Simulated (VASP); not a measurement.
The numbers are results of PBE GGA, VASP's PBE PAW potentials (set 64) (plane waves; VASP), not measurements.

VASP input:

**KPOINTS**
```
Automatic mesh
0
Gamma
4 4 4
0 0 0
```

File POSCAR:
```
Ge10Si6
1
    0.0000374098     5.6299446478     5.6303406373
    5.6303780471    -0.0000000000     5.6303780471
    5.6301508688     5.6297548173     0.0002271782
Si Ge
6 10
Direct
  0.9984107491   0.9984705891   0.0046480727
  0.1220121863   0.1279728147   0.1220866045
  0.0029744970   0.4969332413   0.0031590204
  0.1220121863   0.6279283945   0.1220866045
  0.6279677279   0.1219344863   0.1281632995
  0.5014716497   0.0016283833   0.4952715836
  0.0016714850   0.0017180605   0.4950233021
  0.1282690437   0.1218235907   0.6280837748
  0.0016714850   0.5015871523   0.4950233021
  0.1233289803   0.6234228961   0.6298252276
  0.4967210996   0.0031771077   0.0033291282
  0.6234654484   0.1232503077   0.6233838433
  0.4967210996   0.4967726646   0.0033291282
  0.6298518830   0.6234202868   0.1233075434
  0.4999850306   0.5000596239   0.4998957215
  0.6234654484   0.6299004006   0.6233838433
```

INCAR:
```
SYSTEM = Ge10Si6
PREC = Accurate; ENCUT = 400; LREAL = Auto
LASPH = T
EDIFF = 1E-6; NELM = 100; ALGO = Normal
LMAXMIX = 4
ISMEAR = 0; SIGMA = 0.05
GGA = PE
LWAVE = T; LCHARG = F
```

POTCAR, in this order: Si Ge_d (PBE.64 set). Program: vasp_std.

Problem. What will the output report for the number of irreducible k-points (NKPTS), largest plane-wave count, number of space-group operations, FFT grid (NGX, NGY, NGZ)?

Solution. 
```yaml
number of irreducible k-points (NKPTS): 24
largest_plane_wave_count: 6486
number_of_space_group_operations: 2
FFT grid (NGX, NGY, NGZ): 54 × 54 × 54
```
